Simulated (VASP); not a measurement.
Calculation: PBE GGA, VASP's PBE PAW potentials (set 64) (plane waves; VASP).

VASP ran on this input.

### KPOINTS
```
K-points
0
G
  9 9 5
0 0 0
```

INCAR:
```
LMAXMIX  =  4   # l cut-off of mixed one-centre charges
LREAL  =  .FALSE.   # projection in real space or not
BMIX  =  1.0
AMIX  =  0.6
GGA  =  PE
LCHARG  =  .FALSE.
LASPH  =  .TRUE.   # aspherical one-centre terms
IMIX  =  4
ISIF  =  2   # forces and stress, cell fixed
SIGMA  =  0.1   # width (eV)
ALGO  =  Normal
LWAVE  =  .FALSE.
SYSTEM  =  TiSe2
NELM  =  100   # most electronic steps
PREC  =  Accurate
ENCUT  =  400   # plane-wave cut-off (eV)
ISMEAR  =  1   # Methfessel-Paxton
EDIFF  =  1E-6   # SCF stop (eV)
```

File POSCAR:
```
TiSe2
1
    1.8054000000    -3.1270450000     0.0000000000
    1.8054000000     3.1270450000     0.0000000000
    0.0000000000     0.0000000000     6.1302000000
Ti Se
1 2
Direct
  0.0000000000   0.0000000000   0.0000000000
  0.3333330000   0.6666670000   0.2550000000
  0.6666670000   0.3333330000   0.7450000000
```

POTCAR, in this order: Ti_sv Se (PBE.64 set). Program: vasp_std.

The run wrote:

**OSZICAR**
```
       N       E                     dE             d eps       ncg     rms          rms(c)
DAV:   1     0.173476688549E+03    0.17348E+03   -0.10022E+04  1600   0.120E+03
DAV:   2    -0.614102517148E+01   -0.17962E+03   -0.17809E+03  1896   0.326E+02
DAV:   3    -0.211541774904E+02   -0.15013E+02   -0.14554E+02  2408   0.914E+01
DAV:   4    -0.215633613381E+02   -0.40918E+00   -0.40903E+00  2128   0.150E+01
DAV:   5    -0.215804927702E+02   -0.17131E-01   -0.17131E-01  2424   0.242E+00    0.121E+01
DAV:   6    -0.321917894282E+02   -0.10611E+02   -0.18866E+02  2248   0.740E+01    0.383E+01
DAV:   7    -0.189018493252E+02    0.13290E+02   -0.21539E+02  2240   0.844E+01    0.666E+00
DAV:   8    -0.184725006956E+02    0.42935E+00   -0.45438E+00  1752   0.142E+01    0.422E+00
DAV:   9    -0.181571952849E+02    0.31531E+00   -0.17739E+00  2240   0.887E+00    0.977E-01
DAV:  10    -0.181560002840E+02    0.11950E-02   -0.39259E-02  1696   0.171E+00    0.541E-01
DAV:  11    -0.181524684188E+02    0.35319E-02   -0.53461E-02  2152   0.171E+00    0.214E-01
DAV:  12    -0.181521637531E+02    0.30467E-03   -0.24454E-03  1880   0.369E-01    0.981E-02
DAV:  13    -0.181521188717E+02    0.44881E-04   -0.30075E-04  1744   0.148E-01    0.435E-02
DAV:  14    -0.181521093456E+02    0.95260E-05   -0.43433E-05  2400   0.512E-02    0.247E-02
DAV:  15    -0.181521028194E+02    0.65262E-05   -0.26525E-05  1952   0.396E-02    0.940E-03
DAV:  16    -0.181521032538E+02   -0.43434E-06   -0.80715E-07  1008   0.762E-03
   1 F= -.18152103E+02 E0= -.18151846E+02  d E =-.771073E-03
```

**OUTCAR**
```
------------------------ aborting loop because EDIFF is reached ----------------------------------------
  FORCE on cell =-STRESS in cart. coord.  units (eV):
  Direction    XX          YY          ZZ          XY          YZ          ZX
  --------------------------------------------------------------------------------------
  Total       -1.5714688     -1.5714693     -1.0628625     -0.0000000      0.0000000      0.0000000
  in kB      -36.3750958    -36.3751068    -24.6022867     -0.0000000      0.0000000      0.0000000
  external PRESSURE =     -32.4508298 kB  Pullay stress =       0.0000000 kB
  volume of cell :       69.22
      direct lattice vectors                 reciprocal lattice vectors
     1.805400000 -3.127045000  0.000000000     0.276946937 -0.159895364  0.000000000
     1.805400000  3.127045000  0.000000000     0.276946937  0.159895364  0.000000000
     0.000000000  0.000000000  6.130200000     0.000000000  0.000000000  0.163126815
  FREE ENERGIE OF THE ION-ELECTRON SYSTEM (eV)
  ---------------------------------------------------
  free  energy   TOTEN  =       -18.1521032538 eV

  energy  without entropy=      -18.1513321804  energy(sigma->0) =      -18.15184623
```
(Selected blocks of OUTCAR.)

The compound is TiSe2 in the 1T layered structure. The cell was not relaxed at this level. The run is one of a series of settings (AMIX = 0.6, BMIX = 1.0, IMIX = 4 against the base run), some of them coarse on purpose.
